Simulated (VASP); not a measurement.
# GdPb2Au2 (I4/mmm) in VASP: single point with PBE+U

Aim: the single point of GdPb2Au2 with PBE+U.

Program: VASP 6.6.1. These are calculated values, not measurements. Logs are shortened: lines on timing, memory, paths and dates and some standing lists are left out, and cuts for length are marked.

## 1. The cell of the first run

Symmetry: I4/mmm, No. 139, tetragonal system. The conventional cell has a = 4.556 Å, b = 4.556 Å, c = 12.798 Å, α = 90.00°, β = 90.00°, γ = 90.00°. Within 4.7 Å of Gd (site symmetry 4/mmm) lie 8 Pb at 3.55 Å and 8 Au at 3.93 Å and 4 Gd at 4.56 Å. Within 3.8 Å of Pb (site symmetry 4mm) lie 4 Au at 2.85 Å and 1 Pb at 2.96 Å and 4 Gd at 3.55 Å. Within 3.8 Å of Au (site symmetry -4m2) lie 4 Pb at 2.85 Å and 4 Au at 3.22 Å.

## 2. Single point, PBE+U, collinear spin, ferromagnetic start

The input, INCAR:

```
SYSTEM = GdPb2Au2
PREC = Accurate
ENCUT = 520
EDIFF = 1E-6
ISMEAR = -1
SIGMA = 0.15
LREAL = .False.
LASPH = .True.
NELM = 150
ALGO = Normal
ISIF = 2
LWAVE = .False.
LCHARG = .False.
ISPIN = 2
MAGMOM = 7 0 0 0 0
LORBIT = 11
LMAXMIX = 6
LDAU = .True.
LDAUTYPE = 2
LDAUL = 3 -1 -1
LDAUU = 6 0 0
LDAUJ = 0 0 0
LDAUPRINT = 1
GGA = PE
NBANDS = 46
KPAR = 4
```

The input, KPOINTS:

```
Automatic mesh
0
Gamma
  10 10 10
  0 0 0
```

The input, POSCAR:

```
GdPb2Au2
1.0
   -2.2781967426      2.2781967426      6.3989156821
    2.2781967426     -2.2781967426      6.3989156821
    2.2781967426      2.2781967426     -6.3989156821
Gd Pb Au
1 2 2
Direct
    0.0000000000      0.0000000000      0.0000000000
    0.6156787764      0.6156787764      0.0000000000
    0.3843212236      0.3843212236      0.0000000000
    0.7500000000      0.2500000000      0.5000000000
    0.2500000000      0.7500000000      0.5000000000
```

Potentials or basis: VASP PAW PBE potentials, release 64 (Gd, Pb_d, Au).

Started as:

```console
$ cat potpaw_PBE.64/Gd/POTCAR potpaw_PBE.64/Pb_d/POTCAR potpaw_PBE.64/Au/POTCAR > POTCAR
$ mpirun -np 4 vasp_std > vasp.out
```

OUTCAR:

```text
SYSTEM = GdPb2Au2
   PREC = Accurate
   ENCUT = 520
   EDIFF = 1E-6
   ISMEAR = -1
   LREAL = .False.
   LASPH = .True.
   NELM = 150
   ISIF = 2
   ISPIN = 2
   LORBIT = 11
   GGA = PE

 ion  position               nearest neighbor table
   1  0.000  0.000  0.000-   2 3.55   2 3.55   2 3.55   3 3.55   2 3.55   3 3.55   3 3.55   3 3.55

   2  0.616  0.616  0.000-   4 2.85   5 2.85   5 2.85   4 2.85   3 2.96   1 3.55   1 3.55   1 3.55
                             1 3.55
   3  0.384  0.384  0.000-   4 2.85   5 2.85   5 2.85   4 2.85   2 2.96   1 3.55   1 3.55   1 3.55
                             1 3.55
   4  0.750  0.250  0.500-   2 2.85   3 2.85   3 2.85   2 2.85   5 3.22   5 3.22   5 3.22   5 3.22

   5  0.250  0.750  0.500-   2 2.85   3 2.85   3 2.85   2 2.85   4 3.22   4 3.22   4 3.22   4 3.22

  LATTYP: Found a body centered tetragonal cell.
 ALAT       =     4.5563934852
 C/A-ratio  =     2.8087634235

  Lattice vectors:

 A1 = (  -2.2781967426,   2.2781967426,   6.3989156821)
 A2 = (   2.2781967426,  -2.2781967426,   6.3989156821)
 A3 = (   2.2781967426,   2.2781967426,  -6.3989156821)

Analysis of symmetry for initial positions (statically):
=====================================================================
 Subroutine PRICEL returns:
 Original cell was already a primitive cell.

 Routine SETGRP: Setting up the symmetry group for a
 body centered tetragonal supercell.

 Subroutine GETGRP returns: Found 16 space group operations
 (whereof 16 operations were pure point group operations)
 out of a pool of 16 trial point group operations.

The static configuration has the point symmetry D_4h.

Analysis of symmetry for dynamics (positions and initial velocities):
=====================================================================
 Subroutine PRICEL returns:
 Original cell was already a primitive cell.

 Routine SETGRP: Setting up the symmetry group for a
 body centered tetragonal supercell.

 Subroutine GETGRP returns: Found 16 space group operations
 (whereof 16 operations were pure point group operations)
 out of a pool of 16 trial point group operations.

The dynamic configuration has the point symmetry D_4h.

Analysis of structural, dynamic, and magnetic symmetry:
=====================================================================
 Subroutine PRICEL returns:
 Original cell was already a primitive cell.

 Routine SETGRP: Setting up the symmetry group for a
 body centered tetragonal supercell.

 Subroutine GETGRP returns: Found 16 space group operations
 (whereof 16 operations were pure point group operations)
 out of a pool of 16 trial point group operations.

The overall configuration has the point symmetry D_4h.

 Subroutine INISYM returns: Found 16 space group operations
[... 136 lines left out ...]
   LEPSILON=     F    determine dielectric tensor
   LRPA    =     F    only Hartree local field effects (RPA)
 spin polarized calculation
  energy-cutoff  :      520.00
  volume of cell :      132.85
 maximum number of plane-waves:      3599
 NGX is ok and might be reduce to    54
   NGX = 27   NGY = 27   NGZ = 27

atom =   1  type =  1  l = 3

 onsite density matrix

spin component  1

  0.9911  0.0000 -0.0000  0.0000  0.0000  0.0000  0.0000
  0.0000  0.9912 -0.0000  0.0000 -0.0000  0.0000 -0.0000
 -0.0000 -0.0000  0.9912 -0.0000  0.0000  0.0000 -0.0000
  0.0000  0.0000 -0.0000  0.9912 -0.0000 -0.0000  0.0000
  0.0000 -0.0000  0.0000 -0.0000  0.9912  0.0000  0.0000
  0.0000  0.0000  0.0000 -0.0000  0.0000  0.9912  0.0000
  0.0000 -0.0000 -0.0000  0.0000  0.0000  0.0000  0.9911

spin component  2

  0.0021 -0.0000 -0.0005 -0.0000 -0.0000  0.0000  0.0000
 -0.0000  0.0034  0.0000 -0.0000  0.0000 -0.0000  0.0000
 -0.0005  0.0000  0.0018  0.0000 -0.0000 -0.0000  0.0000
 -0.0000 -0.0000  0.0000  0.0015  0.0000  0.0000  0.0000
 -0.0000  0.0000 -0.0000  0.0000  0.0018 -0.0000  0.0005
  0.0000 -0.0000 -0.0000  0.0000 -0.0000  0.0021 -0.0000
  0.0000  0.0000  0.0000  0.0000  0.0005 -0.0000  0.0021

 occupancies and eigenvectors

  o =  0.0015  v =  0.0000  0.0000  0.0000  0.0000  0.0000  0.0000  0.0000 -0.0002  0.0000 -0.0003  0.0000 -0.8056 -0.0000  0.5924      0.0000  0.0000  0.0000  0.0000  0.0000  0.0000  0.0000  0.0000  0.0000  0.0000  0.0000  0.0000  0.0000  0.0000
  o =  0.0015  v =  0.0000  0.0000  0.0000  0.0000  0.0000  0.0000  0.0000 -0.5924  0.0000 -0.8056  0.0000  0.0003 -0.0000 -0.0002      0.0000  0.0000  0.0000  0.0000  0.0000  0.0000  0.0000  0.0000  0.0000  0.0000  0.0000  0.0000  0.0000  0.0000
  o =  0.0015  v =  0.0000  0.0000  0.0000  0.0000  0.0000  0.0000  0.0000  0.0000  0.0000  0.0000  1.0000  0.0000 -0.0000 -0.0000      0.0000  0.0000  0.0000  0.0000  0.0000  0.0000  0.0000  0.0000  0.0000  0.0000  0.0000  0.0000  0.0000  0.0000
  o =  0.0021  v =  0.0000  0.0000  0.0000  0.0000  0.0000  0.0000  0.0000 -0.0000  0.0000 -0.0000  0.0000 -0.0000  1.0000 -0.0000      0.0000  0.0000  0.0000  0.0000  0.0000  0.0000  0.0000  0.0000  0.0000  0.0000  0.0000  0.0000  0.0000  0.0000
  o =  0.0024  v =  0.0000  0.0000  0.0000  0.0000  0.0000  0.0000  0.0000  0.0001 -0.0000 -0.0000 -0.0000  0.5924  0.0000  0.8056      0.0000  0.0000  0.0000  0.0000  0.0000  0.0000  0.0000  0.0000  0.0000  0.0000  0.0000  0.0000  0.0000  0.0000
  o =  0.0024  v =  0.0000  0.0000  0.0000  0.0000  0.0000  0.0000  0.0000  0.8056  0.0000 -0.5924 -0.0000 -0.0000  0.0000 -0.0001      0.0000  0.0000  0.0000  0.0000  0.0000  0.0000  0.0000  0.0000  0.0000  0.0000  0.0000  0.0000  0.0000  0.0000
  o =  0.0034  v =  0.0000  0.0000  0.0000  0.0000  0.0000  0.0000  0.0000 -0.0000  1.0000  0.0000  0.0000  0.0000 -0.0000  0.0000      0.0000  0.0000  0.0000  0.0000  0.0000  0.0000  0.0000  0.0000  0.0000  0.0000  0.0000  0.0000  0.0000  0.0000
  o =  0.9911  v = -0.0000  0.0000 -0.0000 -0.0000  0.1629 -0.0000 -0.9866  0.0000  0.0000  0.0000  0.0000  0.0000  0.0000  0.0000      0.0000  0.0000  0.0000  0.0000  0.0000  0.0000  0.0000  0.0000  0.0000  0.0000  0.0000  0.0000  0.0000  0.0000
  o =  0.9911  v =  0.9866 -0.0000  0.1629  0.0000  0.0000 -0.0000 -0.0000  0.0000  0.0000  0.0000  0.0000  0.0000  0.0000  0.0000      0.0000  0.0000  0.0000  0.0000  0.0000  0.0000  0.0000  0.0000  0.0000  0.0000  0.0000  0.0000  0.0000  0.0000
  o =  0.9912  v = -0.0000 -1.0000  0.0000 -0.0000 -0.0000 -0.0000 -0.0000  0.0000  0.0000  0.0000  0.0000  0.0000  0.0000  0.0000      0.0000  0.0000  0.0000  0.0000  0.0000  0.0000  0.0000  0.0000  0.0000  0.0000  0.0000  0.0000  0.0000  0.0000
  o =  0.9912  v = -0.0000 -0.0000  0.0000  1.0000  0.0000  0.0000 -0.0000  0.0000  0.0000  0.0000  0.0000  0.0000  0.0000  0.0000      0.0000  0.0000  0.0000  0.0000  0.0000  0.0000  0.0000  0.0000  0.0000  0.0000  0.0000  0.0000  0.0000  0.0000
  o =  0.9912  v = -0.1629  0.0000  0.9866 -0.0000 -0.0000 -0.0000 -0.0000  0.0000  0.0000  0.0000  0.0000  0.0000  0.0000  0.0000      0.0000  0.0000  0.0000  0.0000  0.0000  0.0000  0.0000  0.0000  0.0000  0.0000  0.0000  0.0000  0.0000  0.0000
  o =  0.9912  v =  0.0000  0.0000 -0.0000  0.0000 -0.9866  0.0000 -0.1629  0.0000  0.0000  0.0000  0.0000  0.0000  0.0000  0.0000      0.0000  0.0000  0.0000  0.0000  0.0000  0.0000  0.0000  0.0000  0.0000  0.0000  0.0000  0.0000  0.0000  0.0000
  o =  0.9912  v =  0.0000  0.0000 -0.0000  0.0000 -0.0000 -1.0000 -0.0000  0.0000  0.0000  0.0000  0.0000  0.0000  0.0000  0.0000      0.0000  0.0000  0.0000  0.0000  0.0000  0.0000  0.0000  0.0000  0.0000  0.0000  0.0000  0.0000  0.0000  0.0000

 number of electron      67.9999999 magnetization       7.2464568

 Free energy of the ion-electron system (eV)
  ---------------------------------------------------
  ext. energy  EPLUGINS =         0.00000000
  ---------------------------------------------------
  free energy    TOTEN  =       -25.59684583 eV

  energy without entropy =      -25.44433068  energy(sigma->0) =      -25.52058826

 E-fermi :   6.5291     XC(G=0): -10.5647

 val. band max:        6.5189030435   @ k =  -0.4000  -0.4000   0.2000
 cond. band min:       6.5351059743   @ k =   0.3000   0.3000   0.2000
 fundamental gap:      0.0162029308
 Fermi energy:         6.5291201200

 spin component 1

 k-point     1 :       0.0000    0.0000    0.0000
  band No.  band energies     occupation
      1     -40.2487      1.00000
      2     -17.5522      1.00000
      3     -17.4609      1.00000
      4     -17.4609      1.00000
      5     -10.6382      1.00000
      6     -10.4646      1.00000
[... 2345 lines left out ...]
     45      10.6307      0.00000
     46      11.0062      0.00000

 [... further k-points ...]
[... 5 lines left out ...]
  --------------------------------------------------------------------------------------
  -------------------------------------------------------------------------------------
  Total       -0.0037473     -0.0037473     -0.0169013      0.0000000      0.0000000     -0.0000000
  in kB       -0.0451934     -0.0451934     -0.2038365      0.0000000      0.0000000     -0.0000000
  external PRESSURE =      -0.0980745 kB  Pullay stress =       0.0000000 kB

 VOLUME and BASIS-vectors are now :
 -----------------------------------------------------------------------------
  energy-cutoff  :      520.00
  volume of cell :      132.85
      direct lattice vectors                 reciprocal lattice vectors
    -2.278196743  2.278196743  6.398915682     0.000000000  0.219471826  0.078138239
     2.278196743 -2.278196743  6.398915682     0.219471826  0.000000000  0.078138239
     2.278196743  2.278196743 -6.398915682     0.219471826  0.219471826  0.000000000

 POSITION                                       TOTAL-FORCE (eV/Angst)
 -----------------------------------------------------------------------------------
      0.00000      0.00000      0.00000        -0.000000     -0.000000     -0.000000
      0.00000      0.00000      7.87935         0.000000      0.000000      0.005506
      0.00000      0.00000      4.91848         0.000000      0.000000     -0.005506
      0.00000      2.27820      3.19946        -0.000000     -0.000000     -0.000000
      2.27820      0.00000      3.19946        -0.000000     -0.000000     -0.000000
 -----------------------------------------------------------------------------------
    total drift:                               -0.000000      0.000000      0.000000

  FREE ENERGIE OF THE ION-ELECTRON SYSTEM (eV)
  ---------------------------------------------------
  free  energy   TOTEN  =       -25.5968458338 eV

  energy  without entropy=      -25.4443306833  energy(sigma->0) =      -25.52058826

 total charge

# of ion       s       p       d       f       tot
--------------------------------------------------
    1        2.019   5.580   0.515   6.948  15.062
    2        1.288   0.967   9.829   0.000  12.084
    3        1.288   0.967   9.829   0.000  12.084
    4        0.604   0.289   8.756   0.000   9.649
    5        0.604   0.289   8.756   0.000   9.649
--------------------------------------------------
tot          5.804   8.091  37.685   6.948  58.528

 magnetization (x)

# of ion       s       p       d       f       tot
--------------------------------------------------
    1       -0.005  -0.091   0.145   6.919   6.968
    2       -0.002  -0.017   0.002   0.000  -0.017
    3       -0.002  -0.017   0.002   0.000  -0.017
    4       -0.006  -0.004  -0.003   0.000  -0.014
    5       -0.006  -0.004  -0.003   0.000  -0.014
--------------------------------------------------
tot         -0.021  -0.132   0.141   6.919   6.907
```

Run time: 9.2 min. Hardware: 4 MPI ranks of Intel Xeon 6975P-C (Granite Rapids), shared host; peak memory 1.2 GiB.

Results:

- Free energy: -25.5968 eV
- Pressure: 0.0 GPa
- Largest force: 0.006 eV/Å
- Net moment: 7.25 μB per cell
- Site moments: Gd +6.97; Pb -0.02; Au -0.01 μB
- Valence electrons inside the program's atomic spheres: Gd 15.06; Pb 12.08; Au 9.65

Forces in eV/Å, atoms in the order of the input:
```
Gd   0.000  0.000  0.000
Pb   0.000  0.000  0.006
Pb   0.000  0.000 -0.006
Au   0.000  0.000  0.000
Au   0.000  0.000  0.000
```

Levels at points of the mesh, in eV from the Fermi level:
Spin up:
```csv
k point,band 36,band 37,band 38,band 39,band 40,band 41
"(0.00, 0.00, 0.00)",-0.99,-0.59,0.73,1.24,1.24,1.26
"(0.50, 0.00, 0.00)",-0.81,-0.66,0.16,1.20,1.26,1.56
"(0.50, 0.50, 0.00)",-2.15,-2.05,-1.98,0.71,1.34,1.78
"(0.50, 0.50, 0.50)",-0.94,-0.94,-0.46,0.89,0.89,1.14
```
Spin down:
```
           k point  band 26  band 27  band 28  band 29  band 30  band 31  band 32  band 33  band 34  band 35
(0.00, 0.00, 0.00)    -3.44    -2.78    -0.79    -0.79     0.03     1.09     1.09     1.13     1.15     1.85
(0.50, 0.00, 0.00)    -4.05    -3.91    -3.05    -0.48    -0.38     0.11     1.57     1.75     1.82     1.87
(0.50, 0.50, 0.00)    -3.73    -2.51    -2.17    -2.13    -2.02    -1.78     0.68     1.62     1.83     1.89
(0.50, 0.50, 0.50)    -2.78    -1.05    -0.93    -0.93    -0.91     0.03     1.50     1.50     1.54     1.80
```

Eigenvalues of the final occupation matrices:
| site | spin | trace | eigenvalues |
| --- | --- | --- | --- |
| site 1 f | 1 | 6.94 | 0.99 0.99 0.99 0.99 0.99 0.99 0.99 |
| site 1 f | 2 | 0.01 | 0.00 0.00 0.00 0.00 0.00 0.00 0.00 |

Caveat: spin-orbit coupling is left out, which moves the levels of the heavy elements.
